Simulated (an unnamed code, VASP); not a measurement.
# Cross-check of Mo3WSe8 (MoSe2 (12) / WSe2 (3) / MoSe2 (6) / WSe2 (3)) between VASP and the unnamed code, part 2 of 2

One calculation is typed for both programs; each brings its own data sets. How far apart do they land? The cell is taken from a series of runs on this material, whose earlier steps may have relaxed, scaled, displaced or heated it; both programs get it as it stands.

VASP 6.6.1 and the unnamed code.

So far: The structure; VASP: single point, PBE, pair 1.

**3. The unnamed code: single point, PBE, pair 1**

Level of this step: the unnamed code beside VASP: Kohn-Sham DFT, plane waves, PBE (unnamed code).

The unnamed code runs on its default PAW (the set named soft_2) files.

The same cell, functional, mesh and smearing now go to the unnamed code, which takes its cutoff from its data sets.

Input file input.yaml:

```yaml
crystal:
  lattice:
    - [3.3, 0.0, 0.0]
    - [-1.65, 2.8578838325, 0.0]
    - [1.65, -0.9526279442, 50.5837006819]
  atoms:
    - { symbol: Se, position: [0.3333333333, 0.6666666667, 0.0] }
    - { symbol: Mo, position: [-0.010962163, 0.010962163, 0.032886489] }
    - { symbol: Se, position: [0.3113941336, 0.6886058664, 0.0658175993] }
    - { symbol: Se, position: [-0.0415796377, 0.0415796377, 0.1247389131] }
    - { symbol: Mo, position: [0.614124866, 0.385875134, 0.1576254021] }
    - { symbol: Se, position: [-0.0635188375, 0.0635188375, 0.1905565124] }
    - { symbol: Se, position: [0.5835073913, 0.4164926087, 0.2494778262] }
    - { symbol: Mo, position: [0.2392118949, 0.7607881051, 0.2823643152] }
    - { symbol: Se, position: [0.5615681915, 0.4384318085, 0.3152954255] }
    - { symbol: Se, position: [0.2085944202, 0.7914055798, 0.3742167393] }
    - { symbol: Mo, position: [-0.1357010761, 0.1357010761, 0.4071032283] }
    - { symbol: Se, position: [0.1866552205, 0.8133447795, 0.4400343386] }
    - { symbol: Se, position: [-0.1664216794, 0.1664216794, 0.4992650383] }
    - { symbol: W, position: [0.489210876, 0.510789124, 0.5323673719] }
    - { symbol: Se, position: [-0.1885027378, 0.1885027378, 0.5655082134] }
    - { symbol: Se, position: [0.4584203623, 0.5415796377, 0.6247389131] }
    - { symbol: Mo, position: [0.114124866, 0.885875134, 0.6576254021] }
    - { symbol: Se, position: [0.4364811625, 0.5635188375, 0.6905565124] }
    - { symbol: Se, position: [0.0835073913, 0.9164926087, 0.7494778262] }
    - { symbol: Mo, position: [-0.2607881051, 0.2607881051, 0.7823643152] }
    - { symbol: Se, position: [0.0615681915, 0.9384318085, 0.8152954255] }
    - { symbol: Se, position: [-0.2915087084, 0.2915087084, 0.8745261252] }
    - { symbol: W, position: [0.3641238471, 0.6358761529, 0.9076284588] }
    - { symbol: Se, position: [-0.3135897668, 0.3135897668, 0.9407693003] }
kpoints:
  mp_grid: { grid: [8, 8, 1] }
scf:
  occupations: { method: fermi_dirac, width: 0.02585 }
  max_iter: 120
hamiltonian:
  xc: pbe
output:
  eigenvalues: true
  transmission:
    leads: [[4, 7]]
    kpoints: [[0.1901, 0.1901]]
    e_range: [0.05, 1.75]
    de: 0.0125
  write_potential: true
  write_density: true
  volumetric_format: npy
```

Started as:

```bash
> dft run input.yaml --threads 8 --pin off --max-ram 20480MiB --backend cpu --events-out ev --progress --plain --runs-dir out
```

Numbers of over 12 decimals in the logs are rounded to 6 here.

The log of the run:

```text
Warning: crystal.symmetry: narrowed to the stabiliser of the k-point mesh — unitary ops 6 → 2; excluded 4 operations that carry a point of the 8×8×1 mesh (shift [0, 0, 0]) off the mesh (the run samples exactly the mesh kpoints.mp_grid names, as under crystal.symmetry.detect: false, and its converged state has the mesh's symmetry, not the crystal's; ε∞, the Born charges and the force constants of a linear response (`dielectric:` by the response, `phonons.method: dfpt`) are averaged over those of the crystal's operations that the state keeps within a tolerance, where `mesh_tensors`, `unaveraged_element` or `gamma_mean_max_change_ev_ang2` stands beside them; [rest of the remark cut]
Engine: dft, aarch64-unknown-linux-gnu
Pseudopotentials: kind: paw
Pseudopotential: Se, paw, valence charge 16, recommended cutoff 420 eV (normal), Se.paw
Pseudopotential: Mo, paw, valence charge 14, recommended cutoff 420 eV (normal), Mo.paw
Pseudopotential: W, paw, valence charge 14, recommended cutoff 420 eV (normal), W.paw
Functional definition: PBE
  parameter kappa = 0.804
  parameter beta = 0.066725
  exchange = pbe_x(kappa = kappa, mu = beta*pi^2/3)
  correlation = pbe_c(beta = beta)
Crystal: 24 atoms, lattice volume = 477.056 Å³
Basis set: ecut = 420 eV, 9481 PW (Γ)
Bands: 221, of which v1, the nominal top of the filled ones, is band 184 counted from 1 (183 counted from 0)
Symmetry: 2 space group operations
k-points: 21 of 64 (time reversal used)
Non-local potential: Se, projectors of the file, l = 0: 2, l = 1: 2, l = 2: 3, l = 3: 1
Non-local potential: Mo, projectors of the file, l = 0: 3, l = 1: 2, l = 2: 2, l = 3: 1
Non-local potential: W, projectors of the file, l = 0: 3, l = 1: 2, l = 2: 2, l = 3: 1
PAW form: soft (Blöchl's): semilocal exchange-correlation on the pseudo side does not see the compensation charge
PAW one-centre angular grid: Se, 590 points (default); XC on 64 Gauss nodes
PAW one-centre angular grid: Mo, 590 points (default); XC on 64 Gauss nodes
PAW one-centre angular grid: W, 590 points (default); XC on 64 Gauss nodes
Initial density: superposition of atomic densities (neutral atoms: chi_scale 0, normalization atom), corrected by the library's trained network
Initial wavefunctions: pseudopotential atomic-orbital guess
Functional: x = pbe(κ = 0.804, μ = 0.219515), c = pbe(β = 0.066725)
SCF iter   1: F=—  HF=-138026.035863 eV  |F-HF|=—  |Δ(HF+E_count)|=         —  Δρ=4.93e-3  dr2=1.21e-1  ethr=1.77e-3  ⟨swp⟩=5.9  Hψ=16397  notcnv=0  defer=75
preconditioner: auto → Resta (q_TF=auto, 2.613 Å⁻¹)  ε∞=6.9  [insulator: Δε(μ)=0.844 eV  Ē_g=8.410 eV  σ=0.026 eV  W_gap=1.00  n_scr=180 (ndim 8)  ℏωp=20.4 eV  f_vac=0.029  D(μ)=0.00/eV (n_scr^D=0)  ε∞_Penn≈6.9]
SCF iter   2: F=—  HF=-138026.061675 eV  |F-HF|=—  |Δ(HF+E_count)|=   2.58e-2  Δρ=2.89e-3  dr2=2.19e-2  ethr=3.28e-5  ⟨swp⟩=2.0  Hψ=6501  notcnv=0  defer=595
SCF iter   3: F=—  HF=-138026.070720 eV  |F-HF|=—  |Δ(HF+E_count)|=   9.05e-3  Δρ=1.49e-3  dr2=9.45e-3  ethr=5.96e-6  ⟨swp⟩=2.0  Hψ=5333  notcnv=0  defer=595
SCF iter   4: F=—  HF=-138026.074061 eV  |F-HF|=—  |Δ(HF+E_count)|=   3.34e-3  Δρ=1.97e-4  dr2=5.74e-4  ethr=2.57e-6  ⟨swp⟩=2.2  Hψ=5367  notcnv=0  defer=595
SCF iter   5: F=—  HF=-138026.074010 eV  |F-HF|=—  |Δ(HF+E_count)|=   5.15e-5  Δρ=1.21e-4  dr2=1.43e-4  ethr=1.56e-7  ⟨swp⟩=2.0  Hψ=7637  notcnv=0  defer=595
SCF iter   6: F=—  HF=-138026.074007 eV  |F-HF|=—  |Δ(HF+E_count)|=   2.19e-6  Δρ=4.60e-5  dr2=2.71e-5  ethr=3.88e-8  ⟨swp⟩=2.0  Hψ=6233  notcnv=0  defer=595
SCF iter   7: F=—  HF=-138026.073627 eV  |F-HF|=—  |Δ(HF+E_count)|=   3.81e-4  Δρ=1.87e-5  dr2=2.96e-6  ethr=7.38e-9  ⟨swp⟩=2.0  Hψ=8112  notcnv=0  defer=599
SCF iter   8: F=—  HF=-138026.073628 eV  |F-HF|=—  |Δ(HF+E_count)|=   8.59e-7  Δρ=9.00e-6  dr2=9.48e-7  ethr=8.05e-10  ⟨swp⟩=2.0  Hψ=5428  notcnv=0  defer=599
SCF iter   9: F=—  HF=-138026.073628 eV  |F-HF|=—  |Δ(HF+E_count)|=   5.35e-8  Δρ=3.80e-6  dr2=1.04e-7  ethr=2.58e-10  ⟨swp⟩=2.0  Hψ=7258  notcnv=0  defer=599
SCF iter  10: F=-138026.073628 eV  HF=-138026.073628 eV  |F-HF|=4.22e-9  |Δ(HF+E_count)|=   5.58e-8  Δρ=1.26e-6  dr2=1.17e-8  ethr=2.72e-11  ⟨swp⟩=8.4  Hψ=13929  notcnv=0
SCF 1 converged in 10 iterations: F = -138026.073628 eV  dr2 = 1.17e-8
  greatest PAW one-centre occupation: 1.000 electrons in one spin orbital (limit 2), on the Se atom at site 23 (counted from 0), in its partial waves of l = 2
transmission: 10 of 74 steps passed
transmission: 26 of 74 steps passed
[...]
transmission: 74 of 74 steps passed
SCF converged after 10 iterations
Free energy (F): -138026.073628 eV
[...]
k-point 1: bands = [... 180 lower, 12.5005, 12.5281, 12.5647, 12.5683, 14.7687, 14.7976, 14.8070, 14.8456, ... 33 higher]
  k-point 2: bands = [... 180 lower, 11.7112, 11.7377, 11.7540, 11.7594, 14.0267, 14.1131, 14.1722, 14.3615, ... 33 higher]
  k-point 20: bands = [... 180 lower, 11.7932, 11.8425, 11.8649, 11.9059, 14.3398, 14.3485, 14.3536, 14.3727, ... 33 higher]
--- Transmission ---
  basis      : 85 plane waves across, 74 finite elements along
  points     : 1, as listed
  energies   : 137 from 0.050000 to 1.750000 eV about the Fermi level, 0.012500 eV apart; the leads are filled to 0.000000 eV, and channels, transmission and decay are at 0.050000 eV
  crystal 0  : Se2Mo1, at the sites [4, 7], period 6.3098 Å, over 25.24 Å; its Hamiltonian steps by up to 3.0 meV
    offset         : up to 0.0000 Å between an atom of the period and one for which it stands
    channels       : 0.000000e0 a spin
    conductance    : none, the energies end too early or step too widely for 300 K: set another output.transmission.e_range or a lower de, or, where they end at an eighth of basis.ecutwfc, a higher one
    slowest decay  : 0.1673 /Å at (0.1901, 0.1901)
  junction   : crystal 0 to crystal 0, 11.13 to 55.40 Å
    transmission   : 0.000000e0 a spin
    conductance    : none, the energies end too early or step too widely for 300 K: set another output.transmission.e_range or a lower de, or, where they end at an eighth of basis.ecutwfc, a higher one
```

Elapsed: 50 s, on 8 threads of Arm Neoverse V2, shared host; peak memory 4.8 GiB.

The column dr2 measures how far the density is from self-consistency, as an energy; F and HF (Harris–Foulkes) agree once it is small.

**4. Differences**

Known differences besides the potentials themselves: the data sets hold 368 valence electrons in the unnamed code (on its default PAW (the set named soft_2) files) and 192 in VASP; the cutoff is 420 eV in the unnamed code and 520 eV in VASP. Total energies have different zeros and are not compared.

Both answers:

| quantity | unnamed code | VASP | difference |
| --- | --- | --- | --- |
| gap on the k mesh (eV) | 0.835 | 0.836 | 0.000 |

A gap on the mesh is an upper bound, since the band edges may lie between its points; neither run holds spin-orbit coupling, which can move the band edges of a compound of W.

**5. The unnamed code: single point, PBE, pair 2**

With cell and atoms fixed, the geometry can't cause a difference; cores, projectors, grids and the points listed under the comparison can. This pair takes another composition, Mo5WSe12, with 36 atoms.

The cell is taken from a series of runs on this material, whose earlier steps may have relaxed, scaled, displaced or heated it; both programs get it as it stands.

Input file input.yaml:

```yaml
crystal:
  lattice:
    - [3.3, 0.0, 0.0]
    - [-1.65, 2.8578838325, 0.0]
    - [0.0, 0.0, 75.8227240555]
  atoms:
    - { symbol: Se, position: [0.3333333333, 0.6666666667, 0.0] }
    - { symbol: Mo, position: [0.0, 0.0, 0.0219396011] }
    - { symbol: Se, position: [0.3333333333, 0.6666666667, 0.0439089704] }
    - { symbol: Se, position: [0.0, 0.0, 0.0832172139] }
    - { symbol: Mo, position: [0.6666666667, 0.3333333333, 0.1051568149] }
    - { symbol: Se, position: [0.0, 0.0, 0.1271261842] }
    - { symbol: Se, position: [0.6666666667, 0.3333333333, 0.1664344277] }
    - { symbol: Mo, position: [0.3333333333, 0.6666666667, 0.1883740288] }
    - { symbol: Se, position: [0.6666666667, 0.3333333333, 0.2103433981] }
    - { symbol: Se, position: [0.3333333333, 0.6666666667, 0.2496516416] }
    - { symbol: Mo, position: [0.0, 0.0, 0.2715912427] }
    - { symbol: Se, position: [0.3333333333, 0.6666666667, 0.293560612] }
    - { symbol: Se, position: [0.0, 0.0, 0.3330752565] }
    - { symbol: W, position: [0.6666666667, 0.3333333333, 0.3551588541] }
    - { symbol: Se, position: [0.0, 0.0, 0.3772681416] }
    - { symbol: Se, position: [0.6666666667, 0.3333333333, 0.4167827861] }
    - { symbol: Mo, position: [0.3333333333, 0.6666666667, 0.4387223872] }
    - { symbol: Se, position: [0.6666666667, 0.3333333333, 0.4606917565] }
    - { symbol: Se, position: [0.3333333333, 0.6666666667, 0.5] }
    - { symbol: Mo, position: [0.0, 0.0, 0.5219396011] }
    - { symbol: Se, position: [0.3333333333, 0.6666666667, 0.5439089704] }
    - { symbol: Se, position: [0.0, 0.0, 0.5832172139] }
    - { symbol: Mo, position: [0.6666666667, 0.3333333333, 0.6051568149] }
    - { symbol: Se, position: [0.0, 0.0, 0.6271261842] }
    - { symbol: Se, position: [0.6666666667, 0.3333333333, 0.6664344277] }
    - { symbol: Mo, position: [0.3333333333, 0.6666666667, 0.6883740288] }
    - { symbol: Se, position: [0.6666666667, 0.3333333333, 0.7103433981] }
    - { symbol: Se, position: [0.3333333333, 0.6666666667, 0.7496516416] }
    - { symbol: Mo, position: [0.0, 0.0, 0.7715912427] }
    - { symbol: Se, position: [0.3333333333, 0.6666666667, 0.793560612] }
    - { symbol: Se, position: [0.0, 0.0, 0.8328688555] }
    - { symbol: Mo, position: [0.6666666667, 0.3333333333, 0.8548084565] }
    - { symbol: Se, position: [0.0, 0.0, 0.8767778258] }
    - { symbol: Se, position: [0.6666666667, 0.3333333333, 0.9162924703] }
    - { symbol: W, position: [0.3333333333, 0.6666666667, 0.938376068] }
    - { symbol: Se, position: [0.6666666667, 0.3333333333, 0.9604853555] }
kpoints:
  mp_grid: { grid: [8, 8, 1] }
scf:
  occupations: { method: fermi_dirac, width: 0.02585 }
  max_iter: 120
hamiltonian:
  xc: pbe
output:
  eigenvalues: true
  transmission:
    leads: [[4, 7]]
    kpoints: [[0.1901, 0.1901]]
    e_range: [0.05, 1.75]
    de: 0.0125
  write_potential: true
  write_density: true
  volumetric_format: npy
```

The log of the run:

```text
[...]
Crystal: 36 atoms, lattice volume = 715.085 Å³
Basis set: ecut = 420 eV, 14233 PW (Γ)
Bands: 332, of which v1, the nominal top of the filled ones, is band 276 counted from 1 (275 counted from 0)
Symmetry: 6 space group operations
[...]
k-points: 10 of 64 (time reversal used)
[...]
k-point 9: bands = [... 272 lower, 12.3384, 12.3422, 12.4430, 12.4451, 14.0167, 14.0209, 14.0280, 14.0378, ... 52 higher]
--- Transmission ---
  basis      : 85 plane waves across, 110 finite elements along
  points     : 1, as listed
[...]
channels       : 0.000000e0 a spin
[...]
slowest decay  : 0.1706 /Å at (0.1901, 0.1901)
  junction   : crystal 0 to crystal 0, 17.44 to 86.95 Å
    transmission   : 0.000000e0 a spin
[...]
[key lines of the parts left out:]
SCF converged after 10 iterations
Free energy (F): -201610.680644 eV
Fermi energy:    13.326990 eV
```

Wall time 72 s (8 threads of Arm Neoverse V2, shared host); peak memory 8.3 GiB.

**6. VASP: single point, PBE, pair 2**

The same cell, functional, mesh and smearing now go to VASP, with its own data sets.

Input file INCAR:

```
SYSTEM = Mo5WSe12
PREC = Accurate
ENCUT = 520
EDIFF = 1E-06
NELM = 120
ISMEAR = -1
SIGMA = 0.02585
LREAL = Auto
ALGO = Normal
GGA = PE
NBANDS = 176
LASPH = .TRUE.
LORBIT = 11
LWAVE = .FALSE.
LCHARG = .FALSE.
ISIF = 2
GGA_COMPAT = .FALSE.
EFERMI = MIDGAP
KPAR = 4
```

Input file POSCAR:

```
Mo5WSe12
1.0
    3.3000000000      0.0000000000      0.0000000000
   -1.6500000000      2.8578838325      0.0000000000
    0.0000000000      0.0000000000     75.8227240555
Se Mo W
24 10 2
Direct
    0.3333333333      0.6666666667      0.0000000000
    0.3333333333      0.6666666667      0.0439089704
    0.0000000000      0.0000000000      0.0832172139
    0.0000000000      0.0000000000      0.1271261842
    0.6666666667      0.3333333333      0.1664344277
    0.6666666667      0.3333333333      0.2103433981
    0.3333333333      0.6666666667      0.2496516416
    0.3333333333      0.6666666667      0.2935606120
    0.0000000000      0.0000000000      0.3330752565
    0.0000000000      0.0000000000      0.3772681416
    0.6666666667      0.3333333333      0.4167827861
    0.6666666667      0.3333333333      0.4606917565
    0.3333333333      0.6666666667      0.5000000000
    0.3333333333      0.6666666667      0.5439089704
    0.0000000000      0.0000000000      0.5832172139
    0.0000000000      0.0000000000      0.6271261842
    0.6666666667      0.3333333333      0.6664344277
    0.6666666667      0.3333333333      0.7103433981
    0.3333333333      0.6666666667      0.7496516416
    0.3333333333      0.6666666667      0.7935606120
    0.0000000000      0.0000000000      0.8328688555
    0.0000000000      0.0000000000      0.8767778258
    0.6666666667      0.3333333333      0.9162924703
    0.6666666667      0.3333333333      0.9604853555
    0.0000000000      0.0000000000      0.0219396011
    0.6666666667      0.3333333333      0.1051568149
    0.3333333333      0.6666666667      0.1883740288
    0.0000000000      0.0000000000      0.2715912427
    0.3333333333      0.6666666667      0.4387223872
    0.0000000000      0.0000000000      0.5219396011
    0.6666666667      0.3333333333      0.6051568149
    0.3333333333      0.6666666667      0.6883740288
    0.0000000000      0.0000000000      0.7715912427
    0.6666666667      0.3333333333      0.8548084565
    0.6666666667      0.3333333333      0.3551588541
    0.3333333333      0.6666666667      0.9383760680
```

Input file KPOINTS:

```
Automatic mesh
0
Gamma
8 8 1
0 0 0
```

Potentials, in the order of the species: Se, Mo_sv and W (PBE family, release 64).

Started as:

```bash
> mpirun -np 4 vasp_std
```

The log of the run:

```text
[banner, memory and clock lines left out]
running    4 mpi-ranks, on    1 nodes
[...]
LDA part: xc-table for (Slater+PW92), standard interpolation
 [... a notice as in an earlier step ...]

 POSCAR, INCAR and KPOINTS ok, starting setup
[...]
entering main loop
       N       E                     dE             d eps       ncg     rms          rms(c)
DAV:   1     0.262814299346E+04    0.26281E+04   -0.15681E+05  3992   0.156E+03
DAV:   2    -0.290059309979E+02   -0.26571E+04   -0.25755E+04  4280   0.382E+02
DAV:   3    -0.245239518121E+03   -0.21623E+03   -0.21195E+03  4336   0.964E+01
DAV:   4    -0.253796926352E+03   -0.85574E+01   -0.84896E+01  4392   0.179E+01
[...]
DAV:  15    -0.242288826162E+03   -0.25279E-04   -0.22840E-05  3888   0.106E-02    0.170E-02
DAV:  16    -0.242288839497E+03   -0.13336E-04   -0.15007E-05  3736   0.838E-03    0.664E-03
DAV:  17    -0.242288840010E+03   -0.51222E-06   -0.12644E-06  2712   0.284E-03
   1 F= -.24228884E+03 E0= -.24228884E+03  d E =-.201630E-07
```

From OUTCAR (step 6):

```text
  Total       12.9231606     12.9231606     18.4797398     -0.0000000      0.0000000      0.0000000
  in kB       28.9548572     28.9548572     41.4045948     -0.0000000      0.0000000      0.0000000
  external PRESSURE =      33.1047698 kB  Pullay stress =       0.0000000 kB

 POSITION                                       TOTAL-FORCE (eV/Angst)
 -----------------------------------------------------------------------------------
     -0.00000      1.90526      0.00000        -0.000000      0.000000     -0.034065
     -0.00000      1.90526      3.32930         0.000000     -0.000000      0.031517
      0.00000      0.00000      6.30976         0.000000      0.000000     -0.039671
      0.00000      0.00000      9.63905         0.000000     -0.000000      0.048710
      1.65000      0.95263     12.61951        -0.000000      0.000000     -0.034160
      1.65000      0.95263     15.94881         0.000000     -0.000000      0.029814
     -0.00000      1.90526     18.92927         0.000000      0.000000     -0.031316
     -0.00000      1.90526     22.25857        -0.000000     -0.000000      0.027109
      0.00000      0.00000     25.25467        -0.000000      0.000000      0.032681
      0.00000      0.00000     28.60550        -0.000000      0.000000     -0.041273
      1.65000      0.95263     31.60161        -0.000000      0.000000     -0.032058
      1.65000      0.95263     34.93090        -0.000000     -0.000000      0.038263
     -0.00000      1.90526     37.91136        -0.000000      0.000000     -0.035736
     -0.00000      1.90526     41.24066         0.000000     -0.000000      0.031662
[...]
-----------------------------------------------------------------------------------
    total drift:                                0.000001     -0.000001      0.017493

  FREE ENERGIE OF THE ION-ELECTRON SYSTEM (eV)
  ---------------------------------------------------
  free  energy   TOTEN  =      -242.2888400096 eV

  energy  without entropy=     -242.2888399895  energy(sigma->0) =     -242.28884000

[... 3 further parts left out ...]
[key lines of the parts left out:]
E-fermi :   6.9556
```

The run ends at a pressure of 3.31 GPa, with forces up to 0.055 eV/Å.

**7. Comparison**

What differs besides the data sets and the points named for the pairs above, as far as they apply: the data sets hold 552 valence electrons in the unnamed code (on its default PAW (the set named soft_2) files) and 296 in VASP; the cutoff is 420 eV in the unnamed code and 520 eV in VASP (PREC = Accurate, projectors in real space). Total energies have different zeros and are not compared.

The two programs side by side:

```csv
quantity,unnamed code,VASP,difference
gap on the k mesh (eV),0.823,0.823,0.000
```

A gap on the mesh is an upper bound, since the band edges may lie between its points; neither run holds spin-orbit coupling, which can move the band edges of a compound of W.

**8. What came out**

```
difference in gap on the k mesh (single point, PBE, pair 1) : -4.3e-4 eV
difference in gap on the k mesh (single point, PBE, pair 2) : -2.7e-4 eV
```

In words: The difference in gap on the k mesh is -4.3e-4 eV (single point, PBE, pair 1), within the 0.08 eV picked in this series as the mark of a large difference. The data sets hold unlike numbers of valence electrons (368 in the unnamed code and 192 in VASP and 552 in the unnamed code and 296 in VASP), so part of the differences may come from the potentials. Such differences can come from data sets, numerical settings and the points named under the comparisons, not from the functional's error against experiment.

[Lines on the potential files, build, host, timing and source positions are cut from VASP's logs without a mark.]

[Logs are printed without paths, hosts, clocks, repeated set-up lines and the standing remarks that a program may print on its own settings, such as how far it seeks lower states.]

[Hosts, paths, dates, database ids (printed as entryN), source tags and the programs' standing remarks are cut or masked in the printed files.]

[VASP runs that did not converge can be left out without a line of their own.]
